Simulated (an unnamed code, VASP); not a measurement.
# TiTe2: VASP beside the unnamed code, part 2 of 2

One calculation is typed for both programs; each brings its own data sets. How far apart do they land? The cell is taken from a series of runs on this material, whose earlier steps may have relaxed, scaled, displaced or heated it; both programs get it as it stands.

VASP 6.6.1 and the unnamed code.

So far: Starting point; the unnamed code: zone-centre phonons, PBE.

**3. VASP: zone-centre phonons, PBE**

Level of this step: PBE, no spin polarisation; plane waves and PAW (Ti_sv, Te) (VASP).

The same cell, functional, mesh and smearing now go to VASP, with its own data sets.

Lines of VASP's logs that name or quote its potential files are left out.

Contents of INCAR:

```
SYSTEM = TiTe2
PREC = Accurate
ENCUT = 500
EDIFF = 1E-08
NELM = 120
ISMEAR = 0
SIGMA = 0.01
LREAL = .FALSE.
ALGO = Normal
GGA = PE
NBANDS = 18
LASPH = .TRUE.
LORBIT = 11
LWAVE = .FALSE.
LCHARG = .FALSE.
ISIF = 2
IBRION = 8
GGA_COMPAT = .FALSE.
EFERMI = MIDGAP
NELMDL = -8
KPAR = 2
```

Contents of POSCAR:

```
TiTe2
1.0
    3.7478685862      0.0000000000      0.0000000000
   -1.8739342931      3.2457494057      0.0000000000
    0.0000000000      0.0000000000     31.0000000000
Ti Te
1 2
Direct
    0.3333333333      0.6666666667      0.3225806452
    0.6666666666      0.3333333334      0.3801980962
    0.6666666666      0.3333333334      0.2649631941
```

Contents of KPOINTS:

```
Automatic mesh
0
Gamma
12 12 1
0 0 0
```

The projector-augmented-wave data sets are Ti_sv and Te (PBE family, release 64).

Launch:

```console
$ mpirun -np 2 vasp_std
```

Numbers of over 12 decimals in the logs are rounded to 6 here.

What it wrote:

```text
[banner, memory and clock lines left out]
running    2 mpi-ranks, on    1 nodes
 distrk:  each k-point on    1 cores,    2 groups
 distr:  one band on    1 cores,    1 groups

 POSCAR found type information on POSCAR TiTe
 POSCAR found :  2 types and       3 ions
 LDA part: xc-table for (Slater+PW92), standard interpolation
 POSCAR, INCAR and KPOINTS ok, starting setup
 FFT: planning ... GRIDC
 FFT: planning ... GRID_SOFT
 FFT: planning ... GRID
 WAVECAR not read
 entering main loop
       N       E                     dE             d eps       ncg     rms          rms(c)
DAV:   1     0.147070560155E+03    0.14707E+03   -0.99669E+03   836   0.937E+02
DAV:   2     0.169550688580E+01   -0.14538E+03   -0.14250E+03   914   0.217E+02
DAV:   3    -0.170964176576E+02   -0.18792E+02   -0.18662E+02  1266   0.716E+01
DAV:   4    -0.181432859737E+02   -0.10469E+01   -0.10418E+01   928   0.164E+01
DAV:   5    -0.182472905789E+02   -0.10400E+00   -0.10393E+00  1052   0.403E+00
DAV:   6    -0.182483017907E+02   -0.10112E-02   -0.10111E-02   934   0.498E-01
DAV:   7    -0.182483303462E+02   -0.28556E-04   -0.28555E-04  1060   0.785E-02
DAV:   8    -0.182483305878E+02   -0.24163E-06   -0.24156E-06   948   0.767E-03    0.119E+01
DAV:   9    -0.188589400783E+02   -0.61061E+00   -0.43036E+01   820   0.399E+01    0.175E+01
DAV:  10    -0.164742144602E+02    0.23847E+01   -0.50973E+01   912   0.397E+01    0.672E+00
DAV:  11    -0.160056640142E+02    0.46855E+00   -0.14814E+00   776   0.835E+00    0.317E+00
DAV:  12    -0.158972916546E+02    0.10837E+00   -0.12519E+00   986   0.731E+00    0.172E+00
DAV:  13    -0.158935189981E+02    0.37727E-02   -0.33945E-01   766   0.458E+00    0.105E+00
DAV:  14    -0.158817076047E+02    0.11811E-01   -0.80563E-02   746   0.217E+00    0.262E-01
[...]
DAV:  26    -0.158816093334E+02   -0.72851E-06   -0.30640E-08   718   0.106E-03    0.107E-03
DAV:  27    -0.158816116902E+02   -0.23569E-05   -0.59851E-08   694   0.116E-03    0.272E-04
DAV:  28    -0.158816120984E+02   -0.40819E-06   -0.14853E-08   688   0.676E-04    0.729E-04
DAV:  29    -0.158816126524E+02   -0.55397E-06   -0.43526E-09   586   0.373E-04    0.217E-04
DAV:  30    -0.158816128422E+02   -0.18981E-06   -0.73100E-10   636   0.165E-04    0.127E-04
DAV:  31    -0.158816129307E+02   -0.88556E-07   -0.63795E-10   532   0.237E-04    0.292E-05
DAV:  32    -0.158816129610E+02   -0.30272E-07    0.43831E-10   484   0.101E-04    0.318E-05
DAV:  33    -0.158816129649E+02   -0.38763E-08    0.85404E-10   396   0.448E-05
   1 F= -.15881613E+02 E0= -.15881613E+02  d E =-.930123E-39
 Linear response reoptimize wavefunctions to high precision
DAV:   1    -0.158816129685E+02   -0.36453E-08    0.87700E-10   452   0.272E-05
DAV:   2    -0.158816129686E+02   -0.47294E-10    0.88214E-10   400   0.112E-05
 Linear response DOF=           4
 Linear response progress:
  Degree of freedom:   1/  4
       N       E                     dE             d eps       ncg     rms          rms(c)
RMM:   1    -0.739145441264E+00   -0.73915E+00    0.92240E+00  2699   0.132E+02
RMM:   2    -0.702517842223E+00    0.36628E-01   -0.35996E-01  4399   0.467E+00    0.205E-01
RMM:   3    -0.699642009293E+00    0.28758E-02   -0.21882E-02  4996   0.974E-01    0.107E-01
RMM:   4    -0.700061739149E+00   -0.41973E-03   -0.16201E-02  5600   0.468E-01    0.400E-02
RMM:   5    -0.701586366973E+00   -0.15246E-02   -0.84486E-04  5754   0.150E-01    0.156E-02
RMM:   6    -0.702030484761E+00   -0.44412E-03   -0.26631E-04  5865   0.652E-02    0.383E-03
RMM:   7    -0.701995319655E+00    0.35165E-04   -0.36520E-05  5975   0.278E-02    0.379E-03
RMM:   8    -0.701982387092E+00    0.12933E-04   -0.35394E-06  5891   0.140E-02    0.162E-03
RMM:   9    -0.702033501501E+00   -0.51114E-04   -0.10358E-05  6354   0.671E-03    0.251E-04
RMM:  10    -0.702031789619E+00    0.17119E-05   -0.54784E-06  6480   0.316E-03    0.228E-04
RMM:  11    -0.702039816536E+00   -0.80269E-05   -0.34269E-06  6243   0.188E-03    0.501E-05
RMM:  12    -0.702041580759E+00   -0.17642E-05   -0.39951E-06  6555   0.111E-03    0.347E-05
RMM:  13    -0.702041228111E+00    0.35265E-06   -0.28918E-06  6450   0.739E-04    0.257E-05
RMM:  14    -0.702042006321E+00   -0.77821E-06   -0.25949E-06  6286   0.537E-04    0.120E-05
[...]
RMM:  24    -0.702042824421E+00   -0.18721E-07   -0.10505E-06  2757   0.175E-04    0.135E-05
RMM:  25    -0.702042842240E+00   -0.17819E-07   -0.97362E-07  2513   0.166E-04    0.151E-05
RMM:  26    -0.702042857157E+00   -0.14917E-07   -0.90336E-07  2537   0.158E-04    0.165E-05
RMM:  27    -0.702042871392E+00   -0.14235E-07   -0.83918E-07  2394   0.150E-04    0.179E-05
RMM:  28    -0.702042884459E+00   -0.13067E-07   -0.78016E-07  2359   0.143E-04    0.192E-05
RMM:  29    -0.702042896493E+00   -0.12034E-07   -0.72653E-07  2292   0.136E-04    0.205E-05
RMM:  30    -0.702042909530E+00   -0.13037E-07   -0.67619E-07  2359   0.130E-04    0.216E-05
RMM:  31    -0.702042919144E+00   -0.96136E-08   -0.63025E-07  2196   0.124E-04    0.228E-05
 first order change of Fermi-energy   0.96850E+00
 force on displaced ion       1 direction 1 :  -5.224  -0.000   0.000
 Linear response progress:
  Degree of freedom:   2/  4
       N       E                     dE             d eps       ncg     rms          rms(c)
RMM:   1    -0.787801777332E+00   -0.78780E+00    0.18506E+01   720   0.141E+02
RMM:   2    -0.736681261198E+00    0.51121E-01   -0.38959E-01  1085   0.430E+00    0.253E-01
RMM:   3    -0.734371261763E+00    0.23100E-02   -0.24952E-02  1182   0.923E-01    0.143E-01
RMM:   4    -0.734519400631E+00   -0.14814E-03   -0.17303E-02  1240   0.414E-01    0.606E-02
RMM:   5    -0.735285203769E+00   -0.76580E-03   -0.82180E-04  1391   0.125E-01    0.396E-02
RMM:   6    -0.736337806284E+00   -0.10526E-02   -0.31348E-04  1232   0.787E-02    0.544E-03
RMM:   7    -0.736314327133E+00    0.23479E-04   -0.68756E-05  1456   0.267E-02    0.222E-03
RMM:   8    -0.736317012333E+00   -0.26852E-05   -0.36141E-05  1468   0.140E-02    0.160E-03
RMM:   9    -0.736341082153E+00   -0.24070E-04   -0.24668E-05  1528   0.770E-03    0.921E-04
RMM:  10    -0.736356702792E+00   -0.15621E-04   -0.15827E-05  1482   0.565E-03    0.784E-04
RMM:  11    -0.736373442026E+00   -0.16739E-04   -0.14435E-05  1407   0.445E-03    0.336E-04
RMM:  12    -0.736367342145E+00    0.60999E-05   -0.10864E-05  1433   0.342E-03    0.111E-04
RMM:  13    -0.736363213481E+00    0.41287E-05   -0.90715E-06  1411   0.281E-03    0.181E-04
RMM:  14    -0.736365899324E+00   -0.26858E-05   -0.73088E-06  1407   0.239E-03    0.585E-05
RMM:  15    -0.736367055985E+00   -0.11567E-05   -0.60636E-06  1503   0.199E-03    0.474E-05
RMM:  16    -0.736367459387E+00   -0.40340E-06   -0.49056E-06  1586   0.169E-03    0.106E-04
RMM:  17    -0.736368281659E+00   -0.82227E-06   -0.39508E-06  1390   0.154E-03    0.182E-04
RMM:  18    -0.736367482337E+00    0.79932E-06   -0.32347E-06  1428   0.131E-03    0.248E-04
RMM:  19    -0.736367523506E+00   -0.41168E-07   -0.26832E-06  1463   0.110E-03    0.315E-04
RMM:  20    -0.736367412764E+00    0.11074E-06   -0.23306E-06  1502   0.106E-03    0.266E-04
RMM:  21    -0.736367182157E+00    0.23061E-06   -0.19965E-06  1435   0.873E-04    0.282E-04
 first order change of Fermi-energy  -0.32830E-04
 force on displaced ion       1 direction 3 :  -0.000  -0.000  -9.687
 Linear response progress:
  Degree of freedom:   3/  4
       N       E                     dE             d eps       ncg     rms          rms(c)
RMM:   1    -0.420558744779E-01   -0.42056E-01    0.15911E-02  6424   0.103E+00
RMM:   2    -0.411153067129E-01    0.94057E-03   -0.35528E-03  5459   0.322E-01    0.782E-02
RMM:   3    -0.413508026925E-01   -0.23550E-03   -0.76360E-04  6259   0.122E-01    0.438E-02
RMM:   4    -0.414447949476E-01   -0.93992E-04   -0.16245E-04  6680   0.492E-02    0.330E-02
RMM:   5    -0.416257354107E-01   -0.18094E-03   -0.60038E-05  5744   0.362E-02    0.391E-03
RMM:   6    -0.416228244042E-01    0.29110E-05   -0.12094E-05  6865   0.148E-02    0.345E-03
RMM:   7    -0.416189283856E-01    0.38960E-05   -0.67983E-06  6668   0.698E-03    0.141E-03
RMM:   8    -0.416187337473E-01    0.19464E-06   -0.37611E-06  6578   0.384E-03    0.513E-04
RMM:   9    -0.416197967279E-01   -0.10630E-05   -0.85511E-07  7060   0.189E-03    0.273E-04
RMM:  10    -0.416199476632E-01   -0.15094E-06   -0.18717E-07  7194   0.945E-04    0.131E-04
RMM:  11    -0.416199692587E-01   -0.21596E-07   -0.41869E-07  7187   0.481E-04    0.497E-05
RMM:  12    -0.416199602305E-01    0.90282E-08    0.79061E-08  7174   0.263E-04    0.190E-05
 first order change of Fermi-energy  -0.48428E+00
 force on displaced ion       2 direction 1 :  -2.062   0.001   0.001
 Linear response progress:
  Degree of freedom:   4/  4
       N       E                     dE             d eps       ncg     rms          rms(c)
RMM:   1    -0.818825064263E-01   -0.81883E-01    0.36938E-02  1576   0.119E+00
RMM:   2    -0.807069692298E-01    0.11755E-02   -0.46325E-03  1469   0.333E-01    0.113E-01
RMM:   3    -0.809038908411E-01   -0.19692E-03   -0.10103E-03  1309   0.229E-01    0.130E-01
RMM:   4    -0.806995779671E-01    0.20431E-03   -0.39090E-04  1306   0.165E-01    0.496E-02
RMM:   5    -0.807255444309E-01   -0.25966E-04   -0.12747E-04  1630   0.609E-02    0.328E-02
RMM:   6    -0.807617596108E-01   -0.36215E-04   -0.27568E-05  1540   0.358E-02    0.118E-02
RMM:   7    -0.807620013241E-01   -0.24171E-06   -0.10011E-05  1628   0.176E-02    0.553E-03
RMM:   8    -0.807620179004E-01   -0.16576E-07   -0.20675E-06  1673   0.927E-03    0.240E-03
RMM:   9    -0.807634135138E-01   -0.13956E-05   -0.30221E-06  1662   0.437E-03    0.619E-04
RMM:  10    -0.807642513918E-01   -0.83788E-06   -0.15965E-06  1712   0.194E-03    0.528E-04
RMM:  11    -0.807654813920E-01   -0.12300E-05    0.69605E-07  1653   0.108E-03    0.202E-04
RMM:  12    -0.807659198512E-01   -0.43846E-06    0.16940E-07  1591   0.638E-04    0.788E-05
RMM:  13    -0.807667387466E-01   -0.81890E-06   -0.38824E-07  1531   0.464E-04    0.835E-05
RMM:  14    -0.807670222094E-01   -0.28346E-06   -0.53435E-07  1623   0.251E-04    0.460E-05
RMM:  15    -0.807672772207E-01   -0.25501E-06   -0.18037E-07  1617   0.161E-04    0.210E-05
RMM:  16    -0.807673259862E-01   -0.48766E-07   -0.59131E-08  1624   0.111E-04    0.129E-05
RMM:  17    -0.807673276844E-01   -0.16983E-08   -0.48927E-08  1701   0.591E-05    0.807E-06
 first order change of Fermi-energy   0.75985E+00
 force on displaced ion       2 direction 3 :  -0.000  -0.000  -7.532
 Linear response finished
```

OUTCAR, selected parts (step 3):

```text
ion  position               nearest neighbor table
   1  0.333  0.667  0.323-   2 2.81   2 2.81   2 2.81   3 2.81   3 2.81   3 2.81
   2  0.667  0.333  0.380-   1 2.81   1 2.81   1 2.81   3 3.57
   3  0.667  0.333  0.265-   1 2.81   1 2.81   1 2.81   2 3.57

  LATTYP: Found a hexagonal cell.
 ALAT       =     3.7478685862
 C/A-ratio  =     8.2713679221

 Subroutine GETGRP returns: Found 12 space group operations
 (whereof  6 operations were pure point group operations)

The static configuration has the point symmetry C_3v.
 The point group associated with its full space group is D_3h.

 Found     19 irreducible k-points:

   k-points           NKPTS =     19   k-points in BZ     NKDIM =     19   number of bands    NBANDS=     18

   dimension x,y,z NGX =    28 NGY =   28 NGZ =  240
   dimension x,y,z NGXF=    56 NGYF=   56 NGZF=  480

   ENCUT  =  500.0 eV  36.75 Ry    6.06 a.u.   6.83  6.83 56.52*2*pi/ulx,y,z

   NELECT =      24.0000    total number of electrons

 k-points in reciprocal lattice and weights: Automatic mesh
   0.00000000  0.00000000  0.00000000       0.007
   0.08333333  0.00000000  0.00000000       0.042
   0.16666667  0.00000000  0.00000000       0.042
   0.25000000  0.00000000  0.00000000       0.042
   0.33333333 -0.00000000  0.00000000       0.042
   0.41666667  0.00000000  0.00000000       0.042
   0.50000000  0.00000000  0.00000000       0.021
   0.08333333  0.08333333  0.00000000       0.042
   0.16666667  0.08333333  0.00000000       0.083
[...]
0.33333333  0.25000000  0.00000000       0.083
   0.33333333  0.33333333  0.00000000       0.014

 average (electrostatic) potential at core
       1 -84.0033       2 -96.4336       3 -96.4336

  Total       -0.0062998     -0.0062998      0.0415386      0.0000000      0.0000000      0.0000000
  in kB       -0.0267657     -0.0267657      0.1764824      0.0000000      0.0000000      0.0000000
  external PRESSURE =       0.0409837 kB  Pullay stress =       0.0000000 kB

  energy-cutoff  :      500.00
  volume of cell :      377.10
      direct lattice vectors                 reciprocal lattice vectors
     3.747868586  0.000000000  0.000000000     0.266818320  0.154047629  0.000000000
    -1.873934293  3.245749406  0.000000000     0.000000000  0.308095258  0.000000000
     0.000000000  0.000000000 31.000000000     0.000000000  0.000000000  0.032258065

 POSITION                                       TOTAL-FORCE (eV/Angst)
 -----------------------------------------------------------------------------------
     -0.00000      2.16383     10.00000        -0.000000     -0.000000      0.000000
      1.87393      1.08192     11.78614         0.000000      0.000000      0.015280
      1.87393      1.08192      8.21386         0.000000      0.000000     -0.015280
 -----------------------------------------------------------------------------------
    total drift:                                0.000001     -0.000000     -0.000014

 Eigenvectors and eigenvalues of the dynamical matrix
 ----------------------------------------------------

   1 f  =    7.664990 THz    48.160552 2PiTHz  255.676542 cm-1    31.699837 meV
             X         Y         Z           dx          dy          dz
     -0.000000  2.163833 10.000000    -0.000000    0.000000    0.917412
      1.873934  1.081916 11.786141     0.000000   -0.000000   -0.281385
      1.873934  1.081916  8.213859     0.000000   -0.000000   -0.281385

   2 f  =    5.626150 THz    35.350142 2PiTHz  187.668157 cm-1    23.267876 meV
             X         Y         Z           dx          dy          dz
     -0.000000  2.163833 10.000000    -0.000119   -0.917876   -0.000000
      1.873934  1.081916 11.786141     0.000036    0.280627   -0.000000
      1.873934  1.081916  8.213859     0.000036    0.280627    0.000000

   3 f  =    5.626150 THz    35.350142 2PiTHz  187.668157 cm-1    23.267876 meV
             X         Y         Z           dx          dy          dz
     -0.000000  2.163833 10.000000     0.917876   -0.000119   -0.000000
      1.873934  1.081916 11.786141    -0.280627    0.000036   -0.000000
      1.873934  1.081916  8.213859    -0.280627    0.000036    0.000000

   4 f  =    4.421662 THz    27.782125 2PiTHz  147.490784 cm-1    18.286518 meV
             X         Y         Z           dx          dy          dz
     -0.000000  2.163833 10.000000    -0.000000    0.000000    0.000000
      1.873934  1.081916 11.786141     0.000000   -0.000000   -0.707107
      1.873934  1.081916  8.213859     0.000000   -0.000000    0.707107

   5 f  =    1.706704 THz    10.723537 2PiTHz   56.929518 cm-1     7.058357 meV
             X         Y         Z           dx          dy          dz
     -0.000000  2.163833 10.000000     0.000000   -0.000000    0.000000
      1.873934  1.081916 11.786141    -0.000102    0.707107    0.000000
      1.873934  1.081916  8.213859     0.000102   -0.707107    0.000000

   6 f  =    1.706704 THz    10.723537 2PiTHz   56.929518 cm-1     7.058357 meV
             X         Y         Z           dx          dy          dz
     -0.000000  2.163833 10.000000    -0.000000    0.000000    0.000000
      1.873934  1.081916 11.786141     0.707107    0.000102    0.000000
      1.873934  1.081916  8.213859    -0.707107   -0.000102    0.000000

   7 f/i=    0.003663 THz     0.023014 2PiTHz    0.122178 cm-1     0.015148 meV
             X         Y         Z           dx          dy          dz
     -0.000000  2.163833 10.000000    -0.016148    0.396538   -0.000000
      1.873934  1.081916 11.786141    -0.026409    0.648499   -0.000000
      1.873934  1.081916  8.213859    -0.026409    0.648499   -0.000000

   8 f/i=    0.003663 THz     0.023014 2PiTHz    0.122178 cm-1     0.015148 meV
             X         Y         Z           dx          dy          dz
     -0.000000  2.163833 10.000000    -0.396538   -0.016148    0.000000
      1.873934  1.081916 11.786141    -0.648499   -0.026409    0.000000
      1.873934  1.081916  8.213859    -0.648499   -0.026409    0.000000

   9 f/i=    0.003960 THz     0.024884 2PiTHz    0.132106 cm-1     0.016379 meV
             X         Y         Z           dx          dy          dz
     -0.000000  2.163833 10.000000    -0.000000   -0.000000   -0.397939
      1.873934  1.081916 11.786141    -0.000000   -0.000000   -0.648708
      1.873934  1.081916  8.213859    -0.000000   -0.000000   -0.648708

 ELASTIC MODULI CONTR FROM IONIC RELAXATION (kBar)
 Direction    XX          YY          ZZ          XY          YZ          ZX
 --------------------------------------------------------------------------------
 XX         -34.7709    -14.4867    -82.3941      0.0000      0.0000     -0.0000
 YY         -14.4867    -34.7709    -82.3941     -0.0000      0.0000     -0.0000
 ZZ         -82.3941    -82.3941   -275.6442     -0.0000      0.0000     -0.0000
 XY           0.0000     -0.0000     -0.0000    -10.1421     -0.0000     -0.0000
 YZ           0.0000     -0.0000      0.0000     -0.0000    -39.3242      0.0000
 ZX          -0.0000     -0.0000     -0.0000     -0.0000      0.0000    -23.8042
 --------------------------------------------------------------------------------
```

**4. Differences**

Known differences besides the potentials themselves: the unnamed code cuts the interaction across the vacuum, VASP repeats the sheet without a dipole correction; the data sets hold 44 valence electrons in the unnamed code (on its PAW soft_1 files) and 24 in VASP; the cutoff is 420 eV in the unnamed code and 500 eV in VASP. Total energies have different zeros and are not compared.

Both answers:

```tsv
quantity	unnamed code	VASP	difference
optical mode 1 to 2 (cm⁻¹)	57.1	56.9	+0.23 %
optical mode 3 (cm⁻¹)	147.2	147.5	-0.18 %
optical mode 4 to 5 (cm⁻¹)	187.1	187.7	-0.29 %
optical mode 6 (cm⁻¹)	255.8	255.7	+0.04 %
```

Modes are paired by rising frequency, not by their patterns, so a pair may set unlike modes beside each other; they are those without the splitting of longitudinal modes. Where the cell holds vacuum, a pressure given here is an average over it and none of the material.

**5. What came out**

- r.m.s. difference of the optical zone-centre modes, each program's sorted by frequency (zone-centre phonons, PBE): 0.34 cm⁻¹

What this shows: The r.m.s. difference of the optical zone-centre modes, each program's sorted by frequency is 0.34 cm⁻¹ (zone-centre phonons, PBE). The data sets hold unlike numbers of valence electrons (44 in the unnamed code and 24 in VASP), so part of the differences may come from the potentials. How closely two codes agree says nothing of how well the functional describes the real material.

[Lines on the potential files, build, host, timing and source positions are cut from VASP's logs without a mark.]

[Logs are printed without paths, hosts, clocks, repeated set-up lines and the standing remarks that a program may print on its own settings, such as how far it seeks lower states.]

[Hosts, paths, dates, database ids (printed as entryN), source tags and the programs' standing remarks are cut or masked in the printed files.]

[VASP runs that did not converge can be left out without a line of their own.]
